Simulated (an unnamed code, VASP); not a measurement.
# Cross-check of Ge (zigzag Ge chain) between VASP and the unnamed code

Wanted: the spread between two codes on one cell, functional and k mesh. The cell is taken from a series of runs on this material, whose earlier steps may have relaxed, scaled, displaced or heated it; both programs get it as it stands.

Calculated with the unnamed code; plane waves, with VASP 6.6.1 beside it; LDA and RPBE.

## 1. The structure

The cell holds 2 atoms: 2 Ge. Cell: a = 9.000 Å, b = 7.500 Å, c = 3.906 Å, α = 90.0°, β = 90.0°, γ = 90.0°. Vacuum lies along a and b. The structure's axis is c.

As a file:

```xyz
2
Lattice="9.0000 0.0000 0.0000 0.0000 7.5000 0.0000 0.0000 0.0000 3.9061" Properties=species:S:1:pos:R:3
Ge    3.8838    3.7500    0.0000
Ge    5.1162    3.7500    1.9531
```

## 2. VASP: single point, LDA

With cell and atoms fixed, the geometry can't cause a difference; cores, projectors, grids and the points listed under the comparison can.

Lines of VASP's logs that name or quote its potential files are left out.

File INCAR:

```
SYSTEM = Ge
PREC = Accurate
ENCUT = 410
EDIFF = 1E-06
NELM = 120
ISMEAR = -1
SIGMA = 0.05
LREAL = .FALSE.
ALGO = Normal
GGA = PW92
NBANDS = 20
LORBIT = 11
LWAVE = .FALSE.
LCHARG = .FALSE.
ISIF = 2
LASPH = .TRUE.
GGA_COMPAT = .FALSE.
EFERMI = MIDGAP
KPAR = 2
```

File POSCAR:

```
Ge
1.0
    9.0000000000      0.0000000000      0.0000000000
    0.0000000000      7.5000000000      0.0000000000
    0.0000000000      0.0000000000      3.9061035653
Ge
2
Direct
    0.4315291130      0.5000000000      0.0000000000
    0.5684708870      0.5000000000      0.5000000000
```

File KPOINTS:

```
Automatic mesh
0
Gamma
1 1 21
0 0 0
```

Potentials, in the order of the species: Ge_d (LDA family, release 64).

Run with:

```console
$ mpirun -np 2 vasp_std
```

Numbers of over 12 decimals in the logs are rounded to 6 here.

The program printed:

```text
[banner, memory and clock lines left out]
running    2 mpi-ranks, on    1 nodes
 distrk:  each k-point on    1 cores,    2 groups
 distr:  one band on    1 cores,    1 groups

 POSCAR found type information on POSCAR Ge
 POSCAR found :  1 types and       2 ions
|                                                                             |
|               ----> ADVICE to this user running VASP <----                  |
|                                                                             |
|     You enforced a specific xc type in the INCAR file but a different       |
|     [... a line on the potential file left out ...]
|     I HOPE YOU KNOW WHAT YOU ARE DOING!                                     |
|                                                                             |

 LDA part: xc-table for (Slater(with rela. corr.)+PW92), standard interpolation
 POSCAR, INCAR and KPOINTS ok, starting setup
 FFT: planning ... GRIDC
 FFT: planning ... GRID_SOFT
 FFT: planning ... GRID
 WAVECAR not read
 entering main loop
       N       E                     dE             d eps       ncg     rms          rms(c)
DAV:   1     0.149414237654E+03    0.14941E+03   -0.13293E+04   528   0.140E+03
DAV:   2     0.937593562210E+01   -0.14004E+03   -0.13707E+03   564   0.273E+02
DAV:   3    -0.693363499612E+01   -0.16310E+02   -0.16267E+02   528   0.114E+02
DAV:   4    -0.770838021080E+01   -0.77475E+00   -0.77419E+00   524   0.283E+01
DAV:   5    -0.775052683296E+01   -0.42147E-01   -0.42145E-01   628   0.629E+00    0.286E+00
DAV:   6    -0.755519090259E+01    0.19534E+00   -0.15417E-01   536   0.336E+00    0.158E+00
DAV:   7    -0.746014336931E+01    0.95048E-01   -0.29271E-01   480   0.401E+00    0.231E-01
DAV:   8    -0.746326499867E+01   -0.31216E-02   -0.37638E-02   480   0.222E+00    0.133E-01
DAV:   9    -0.746331374546E+01   -0.48747E-04   -0.32760E-03   584   0.503E-01    0.721E-02
DAV:  10    -0.746471212233E+01   -0.13984E-02   -0.68063E-04   496   0.225E-01    0.294E-02
DAV:  11    -0.746602818462E+01   -0.13161E-02   -0.37589E-04   460   0.970E-02    0.263E-02
DAV:  12    -0.746711141740E+01   -0.10832E-02   -0.12667E-04   456   0.990E-02    0.990E-03
DAV:  13    -0.746730051666E+01   -0.18910E-03   -0.31477E-05   496   0.670E-02    0.877E-03
DAV:  14    -0.746745304855E+01   -0.15253E-03   -0.24388E-05   360   0.224E-02    0.248E-03
DAV:  15    -0.746746457217E+01   -0.11524E-04   -0.60970E-06   392   0.215E-02    0.249E-03
DAV:  16    -0.746746593004E+01   -0.13579E-05   -0.11259E-06   372   0.754E-03    0.827E-04
DAV:  17    -0.746746675237E+01   -0.82233E-06   -0.27422E-07   348   0.349E-03
   1 F= -.74674668E+01 E0= -.74622990E+01  d E =-.103354E-01
```

Hardware: 2 MPI ranks of Intel Xeon 6975P-C (Granite Rapids), shared host.

Parts of OUTCAR (step 2):

```text
ion  position               nearest neighbor table
   1  0.432  0.500  0.000-   2 2.31   2 2.31
   2  0.568  0.500  0.500-   1 2.31   1 2.31

  LATTYP: Found a simple orthorhombic cell.
 ALAT       =     3.9061035653
 B/A-ratio  =     1.9200719783
 C/A-ratio  =     2.3040863739

 Subroutine GETGRP returns: Found  8 space group operations
 (whereof  4 operations were pure point group operations)

The static configuration has the point symmetry C_2v.
 The point group associated with its full space group is D_2h.

 Found     11 irreducible k-points:

   k-points           NKPTS =     11   k-points in BZ     NKDIM =     11   number of bands    NBANDS=     20

   dimension x,y,z NGX =    60 NGY =   50 NGZ =   28
   dimension x,y,z NGXF=   120 NGYF=  100 NGZF=   56

   ENCUT  =  410.0 eV  30.13 Ry    5.49 a.u.  14.86 12.38  6.45*2*pi/ulx,y,z

   NELECT =      28.0000    total number of electrons

 k-points in reciprocal lattice and weights: Automatic mesh
   0.00000000  0.00000000  0.00000000       0.048
   0.00000000  0.00000000  0.04761905       0.095
   0.00000000  0.00000000  0.09523810       0.095
   0.00000000  0.00000000  0.14285714       0.095
   0.00000000  0.00000000  0.19047619       0.095
   0.00000000  0.00000000  0.23809524       0.095
   0.00000000  0.00000000  0.28571429       0.095
   0.00000000  0.00000000  0.33333333       0.095
   0.00000000  0.00000000  0.38095238       0.095
   0.00000000  0.00000000  0.42857143       0.095
   0.00000000  0.00000000  0.47619048       0.095

 average (electrostatic) potential at core
       1 -82.9321       2 -82.9321

 E-fermi :  -3.2112

 k-point     1 :       0.0000    0.0000    0.0000
  band No.  band energies     occupation
    ...
     10     -27.3990      2.00000
     11     -13.6473      2.00000
     12      -7.3687      2.00000
     13      -4.6190      2.00000
     14      -4.3917      2.00000
     15      -1.9161      0.00000
     16      -1.0875      0.00000
     17       0.1758      0.00000
     18       0.7761      0.00000
     19       2.0205      0.00000
    ...

 k-point     2 :       0.0000    0.0000    0.0476
  band No.  band energies     occupation
    ...
     10     -27.3955      2.00000
     11     -13.6256      2.00000
     12      -7.4012      2.00000
     13      -4.5975      2.00000
     14      -4.5319      2.00000
     15      -1.9201      0.00000
     16      -0.8574      0.00000
     17       0.1661      0.00000
     18       0.7842      0.00000
     19       1.9996      0.00000
    ...

 k-point     3 :       0.0000    0.0000    0.0952
  band No.  band energies     occupation
    ...
     10     -27.3867      2.00000
     11     -13.5604      2.00000
     12      -7.5116      2.00000
     13      -4.8376      2.00000
     14      -4.5329      2.00000
     15      -1.9366      0.00000
     16      -0.2705      0.00000
     17       0.1320      0.00000
     18       0.8025      0.00000
     19       1.9295      0.00000
    ...

  Total       -0.1497745      0.1643846     -0.1344773      0.0000000      0.0000000      0.0000000
  in kB       -0.9101246      0.9989048     -0.8171692      0.0000000      0.0000000      0.0000000
  external PRESSURE =      -0.2427963 kB  Pullay stress =       0.0000000 kB

  energy-cutoff  :      410.00
  volume of cell :      263.66
      direct lattice vectors                 reciprocal lattice vectors
     9.000000000  0.000000000  0.000000000     0.111111111  0.000000000  0.000000000
     0.000000000  7.500000000  0.000000000     0.000000000  0.133333333  0.000000000
     0.000000000  0.000000000  3.906103565     0.000000000  0.000000000  0.256009597

 POSITION                                       TOTAL-FORCE (eV/Angst)
 -----------------------------------------------------------------------------------
      3.88376      3.75000      0.00000         0.077331      0.000000      0.000000
      5.11624      3.75000      1.95305        -0.077331      0.000000      0.000000
 -----------------------------------------------------------------------------------
    total drift:                                0.000000      0.000000     -0.000000

  FREE ENERGIE OF THE ION-ELECTRON SYSTEM (eV)
  ---------------------------------------------------
  free  energy   TOTEN  =        -7.4674667524 eV

  energy  without entropy=       -7.4571313091  energy(sigma->0) =       -7.46229903

 total charge
# of ion       s       p       d       tot
------------------------------------------
    1        1.240   1.082   9.998  12.320
    2        1.240   1.082   9.998  12.320
--------------------------------------------------
tot          2.480   2.164  19.997  24.641

[... 3 further parts left out ...]
```

## 3. The unnamed code: single point, LDA

The unnamed code runs on its default PAW (the set named soft_2) files.

The same cell, functional (in two slightly different forms), mesh and smearing now go to the unnamed code, which takes its cutoff from its data sets.

File input.yaml:

```yaml
crystal:
  lattice:
    - [9.0, 0.0, 0.0]
    - [0.0, 7.5, 0.0]
    - [0.0, 0.0, 3.9061035653]
  atoms:
    - { symbol: Ge, position: [0.431529113, 0.5, 0.0] }
    - { symbol: Ge, position: [0.568470887, 0.5, 0.5] }
kpoints:
  mp_grid: { grid: [1, 1, 21] }
  band_path: { path: ["Γ", Z], npoints: 60 }
scf:
  occupations: { method: fermi_dirac, width: 0.05 }
hamiltonian:
  xc: lda
output:
  transmission:
    e_range: [-2, 2]
    de: 0.035
    kmesh: [1, 1]
    reduced_basis: true
    leads: [[0, 0]]
  dos: { projected: true, e_range: [-6, 4] }
```

Run with:

```console
$ dft run input.yaml --threads 4 --pin off --max-ram 8192MiB --backend cpu --events-out ev --progress --plain --runs-dir out
```

The program printed:

```text
Engine: dft, aarch64-unknown-linux-gnu
Pseudopotentials: kind: paw
Pseudopotential: Ge, paw, valence charge 14, recommended cutoff 420 eV (normal), Ge.paw
Functional definition: SPW92
  exchange = slater_x
  correlation = pw_c
Crystal: 2 atoms, lattice volume = 263.662 Å³
Basis set: ecut = 420 eV, 5147 PW (Γ)
Bands: 18, of which v1, the nominal top of the filled ones, is band 14 counted from 1 (13 counted from 0)
Symmetry: 8 space group operations
Space group: Pmma (ITA 51), of the structure as read, at distance tolerance 6.4e-5 Å
k-points: 11 of 21
Non-local potential: Ge, projectors of the file, l = 0: 2, l = 1: 2, l = 2: 3, l = 3: 1
PAW form: soft (Blöchl's): semilocal exchange-correlation on the pseudo side does not see the compensation charge
PAW frozen core: Ge, regenerated for the run's functional, and the local potential with it (the file was generated under x = pbe(κ = 0.804, μ = 0.219515), c = pbe(β = 0.066725))
PAW one-centre angular grid: Ge, 590 points (default); XC on 64 Gauss nodes
Initial density: superposition of atomic densities (neutral atoms: chi_scale 0, normalization atom), corrected by the library's trained network
Initial wavefunctions: pseudopotential atomic-orbital guess
Functional: x = slater, c = lda
SCF iter   1: F=—  HF=-8428.525135 eV  |F-HF|=—  |Δ(HF+E_count)|=         —  Δρ=1.93e-3  dr2=9.11e-3  ethr=1.77e-3  ⟨swp⟩=5.8  Hψ=973  notcnv=0
preconditioner: auto → LDOS  [metal: Δε(μ)=0.101 eV  Ē_g=7.474 eV  σ=0.050 eV  W_gap=0.47  n_scr=30 (ndim 8)  ℏωp=6.5 eV  f_vac=0.696  D(μ)=1.51/eV (n_scr^D=4)  β→1.0]
SCF iter   2: F=—  HF=-8428.526712 eV  |F-HF|=—  |Δ(HF+E_count)|=   1.58e-3  Δρ=2.56e-4  dr2=2.45e-4  ethr=3.25e-5  ⟨swp⟩=3.9  Hψ=494  notcnv=0
SCF iter   3: F=—  HF=-8428.526842 eV  |F-HF|=—  |Δ(HF+E_count)|=   1.30e-4  Δρ=1.53e-4  dr2=4.57e-5  ethr=8.76e-7  ⟨swp⟩=2.0  Hψ=372  notcnv=0
SCF iter   4: F=—  HF=-8428.526812 eV  |F-HF|=—  |Δ(HF+E_count)|=   2.92e-5  Δρ=6.74e-5  dr2=1.01e-5  ethr=1.63e-7  ⟨swp⟩=2.0  Hψ=353  notcnv=0
SCF iter   5: F=—  HF=-8428.526806 eV  |F-HF|=—  |Δ(HF+E_count)|=   6.79e-6  Δρ=1.63e-5  dr2=1.14e-6  ethr=3.62e-8  ⟨swp⟩=2.0  Hψ=353  notcnv=0
SCF iter   6: F=-8428.526805 eV  HF=-8428.526805 eV  |F-HF|=1.02e-9  |Δ(HF+E_count)|=   3.07e-7  Δρ=3.49e-6  dr2=3.14e-8  ethr=3.57e-10  ⟨swp⟩=3.2  Hψ=724  notcnv=0
SCF 1 converged in 6 iterations: F = -8428.526805 eV  dr2 = 3.14e-8
  greatest PAW one-centre occupation: 0.998 electrons in one spin orbital (limit 2), on the Ge atom at site 1 (counted from 0), in its partial waves of l = 2
NSCF: frozen V_eff on 61 k-points
transmission: 5 of 30 steps passed
transmission: 10 of 30 steps passed
[...]
transmission: 30 of 30 steps passed
SCF converged after 6 iterations
Free energy (F): -8428.526805 eV
Harris-Foulkes:  -8428.526805 eV  (|F-HF|=1.02e-9)
Internal energy: -8428.516129 eV  (E = F + TS)
E sigma→0 (E₀):  -8428.521467 eV
Entropy (-TS):   -0.010676 eV (-5.338 meV/atom)
Fermi energy:    -2.600955 eV
--- Per-component energies (eV) ---
  E_band       = -595.638306
  E_kinetic    = 220.277755
  E_local      = -9279.292016  (includes V_loc(G=0)·N_el)
  E_nonlocal   = 838.315412
  E_hartree    = 4187.520824
  E_xc         = -147.464161
  E_vxc        = -126.185439  (∫ρ·V_xc dr)
  E_paw        = -3877.014891  (= ΣΔE_a)
  E_vpaw       = -623.779487  (= ΣTr[D̂ρ^β])
  E_aug_tail   = 0.000578  (compensation charges beyond the density's cutoff)
  E_ewald      = -374.676282
  E_core_change = 3.816652  (= ΣΔE_core)
  E_smearing   = -0.010676  (= −TS)
  E_closure    = 0.000000  (closes the sum)
  Σ components = -8428.526805   (vs F -8428.526805, Δ=0.00e0)
--- Band table (eV; the first three rows and the last of 11) ---
  k-point 0: bands = [... 10 lower, -13.0493, -6.7816, -4.0042, -3.7787, -1.3070, -0.4820, 0.7867, 1.3785]
  k-point 1: bands = [... 10 lower, -13.0276, -6.8142, -3.9826, -3.9187, -1.3110, -0.2521, 0.7771, 1.3864]
  k-point 2: bands = [... 10 lower, -12.9625, -6.9245, -4.2242, -3.9180, -1.3277, 0.3340, 0.7432, 1.4042]
  k-point 10: bands = [... 10 lower, -10.8986, -10.4581, -3.6316, -3.2811, -1.9497, -1.5544, 2.3225, 2.7358]
--- Transmission ---
  basis      : 595 plane waves across, 5 finite elements along
  points     : 1, standing for a mesh of 1 x 1
  filling    : by the input's occupations and mesh, since the crystals that have channels conduct as metals do. If one of these is a semiconductor, that mesh has misplaced its level
  energies   : 115 from -2.000000 to 1.990000 eV about the Fermi level, 0.035000 eV apart; the leads are filled to 0.000000 eV, and channels, transmission and decay are at -0.005000 eV
  crystal 0  : Ge2, at the sites [0, 0], period 3.9061 Å: whole cells are its period
    offset         : up to 0.0000 Å between an atom of the period and one for which it stands
    filled         : 3.3 meV over the level at which it is neutral
    channels       : 2.000000e0 a spin
    conductance    : 2.2957e14 S/m² at 300 K; may be off by some 0.0 % by where its bands' edges are placed, 0.0 % from the distance to neutral
```

Run time: 22 s. Hardware: 4 threads of Arm Neoverse V2, shared host.

## 4. Comparison

Known differences besides the potentials themselves: the cutoff is 420 eV in the unnamed code and 410 eV in VASP; VASP's log shows a relativistic correction to its local exchange, the unnamed code's none. Total energies have different zeros and are not compared.

Both answers:

```
              quantity  unnamed  VASP  difference
gap on the k mesh (eV)   0.122  0.131      -0.009
```

A gap on the mesh is an upper bound, since the band edges may lie between its points.

## 5. VASP: single point, RPBE

With cell and atoms fixed, the geometry can't cause a difference; cores, projectors, grids and the points listed under the comparison can. The cell compared in this pair holds 271.52 Å³, against 263.66 Å³ for the pair before.

INCAR: that of step 2 with these lines changed.

```diff
@@ -9,3 +9,3 @@
 ALGO = Normal
-GGA = PW92
+GGA = RP
 NBANDS = 20
```

File POSCAR:

```
Ge
1.0
    9.0000000000      0.0000000000      0.0000000000
    0.0000000000      7.5000000000      0.0000000000
    0.0000000000      0.0000000000      4.0224631990
Ge
2
Direct
    0.4289604420      0.5000000000      0.0000000000
    0.5710395580      0.5000000000      0.5000000000
```

File KPOINTS:

```
Automatic mesh
0
Gamma
1 1 20
0 0 0
```

PAW data sets: Ge_d (PBE family, release 64).

Run with:

```console
$ mpirun -np 2 vasp_std
```

The program printed:

```text
[banner, memory and clock lines left out]
running    2 mpi-ranks, on    1 nodes
[...]
[... a notice as in an earlier step ...]

 LDA part: xc-table for (Slater+PW92), standard interpolation
 POSCAR, INCAR and KPOINTS ok, starting setup
[...]
entering main loop
       N       E                     dE             d eps       ncg     rms          rms(c)
DAV:   1     0.148290152970E+03    0.14829E+03   -0.13180E+04   496   0.142E+03
DAV:   2     0.119143119105E+02   -0.13638E+03   -0.13302E+03   532   0.289E+02
DAV:   3    -0.580817615900E+01   -0.17722E+02   -0.17609E+02   564   0.117E+02
DAV:   4    -0.649007829347E+01   -0.68190E+00   -0.68129E+00   508   0.270E+01
[...]
DAV:  16    -0.632796428740E+01   -0.18112E-05   -0.39858E-07   340   0.726E-03    0.993E-04
DAV:  17    -0.632796563407E+01   -0.13467E-05   -0.22977E-07   348   0.353E-03    0.296E-04
DAV:  18    -0.632796613120E+01   -0.49713E-06   -0.61621E-08   332   0.182E-03
   1 F= -.63279661E+01 E0= -.63244388E+01  d E =-.705467E-02
```

Hardware: 2 MPI ranks of Intel Xeon 6975P-C (Granite Rapids), shared host.

Parts of OUTCAR (step 5):

```text
  Total       -0.0473840      0.1872277     -0.1078064      0.0000000      0.0000000      0.0000000
  in kB       -0.2796060      1.1048028     -0.6361495      0.0000000      0.0000000      0.0000000
  external PRESSURE =       0.0630158 kB  Pullay stress =       0.0000000 kB

 POSITION                                       TOTAL-FORCE (eV/Angst)
 -----------------------------------------------------------------------------------
      3.86064      3.75000      0.00000         0.002261      0.000000      0.000000
      5.13936      3.75000      2.01123        -0.002261      0.000000      0.000000
 -----------------------------------------------------------------------------------
    total drift:                                0.000000     -0.000000     -0.000000

  FREE ENERGIE OF THE ION-ELECTRON SYSTEM (eV)
  ---------------------------------------------------
  free  energy   TOTEN  =        -6.3279661312 eV

  energy  without entropy=       -6.3209114627  energy(sigma->0) =       -6.32443880

[... 1 part as in an earlier step ...]

[... 2 further parts left out ...]
[key lines of the parts left out:]
E-fermi :  -2.9389
```

## 6. The unnamed code: single point, RPBE

The same cell, functional, mesh and smearing now go to the unnamed code, which takes its cutoff from its data sets.

The cell is taken from a series of runs on this material, whose earlier steps may have relaxed, scaled, displaced or heated it; both programs get it as it stands.

input.yaml, the sections that differ from step 3:

```yaml
crystal:
  lattice:
    - [9.0, 0.0, 0.0]
    - [0.0, 7.5, 0.0]
    - [0.0, 0.0, 4.022463199]
  atoms:
    - { symbol: Ge, position: [0.428960442, 0.5, 0.0] }
    - { symbol: Ge, position: [0.571039558, 0.5, 0.5] }
kpoints:
  mp_grid: { grid: [1, 1, 20] }
  band_path: { path: ["Γ", Z], npoints: 60 }
hamiltonian:
  xc: rpbe
# scf, output: as in step 3
```

Run with:

```console
$ dft run input.yaml --threads 4 --pin off --max-ram 8192MiB --backend cpu --events-out ev --progress --plain --runs-dir out
```

The program printed:

```text
[...]
Crystal: 2 atoms, lattice volume = 271.516 Å³
Basis set: ecut = 420 eV, 5327 PW (Γ)
Bands: 18, of which v1, the nominal top of the filled ones, is band 14 counted from 1 (13 counted from 0)
[... 1 set-up line as in the run before ...]
[...]
k-points: 11 of 20
[...]
k-point 10: bands = [... 10 lower, -10.1937, -10.1937, -3.1821, -3.1821, -1.5021, -1.5021, 2.4844, 2.4844]
--- Transmission ---
  basis      : 595 plane waves across, 5 finite elements along
  points     : 1, standing for a mesh of 1 x 1
[...]
crystal 0  : Ge2, at the sites [0, 0], period 4.0225 Å: whole cells are its period
[...]
filled         : 3.1 meV under the level at which it is neutral
    channels       : 2.000000e0 a spin
[...]
[key lines of the parts left out:]
SCF converged after 6 iterations
Free energy (F): -8599.392697 eV
Fermi energy:    -2.339366 eV
```

Elapsed: 24 s, on 4 threads of Arm Neoverse V2, shared host.

## 7. Differences

What differs besides the data sets and the points named for the pairs above, as far as they apply: the unnamed code makes its cores anew for this functional, VASP keeps those of its PBE data sets. Total energies have different zeros and are not compared.

Compared:

```
              quantity  unnamed  VASP  difference
gap on the k mesh (eV)   0.255  0.250      +0.005
```

A gap on the mesh is an upper bound, since the band edges may lie between its points.

## 8. Results

| Quantity | Value |
| --- | --- |
| difference in gap on the k mesh (single point, LDA) | -0.0088 eV |
| difference in gap on the k mesh (single point, RPBE) | 0.0049 eV |

In words: The difference in gap on the k mesh is -0.0088 eV (single point, LDA), within the 0.08 eV picked in this series as the mark of a large difference. 3 further pairs of this series are not shown here. How closely two codes agree says nothing of how well the functional describes the real material.

[Lines on the potential files, build, host, timing and source positions are cut from VASP's logs without a mark.]

[Logs are printed without paths, hosts, clocks, repeated set-up lines and the standing remarks that a program may print on its own settings, such as how far it seeks lower states.]

[Hosts, paths, dates, database ids (printed as entryN), source tags and the programs' standing remarks are cut or masked in the printed files.]

[VASP runs that did not converge can be left out without a line of their own.]
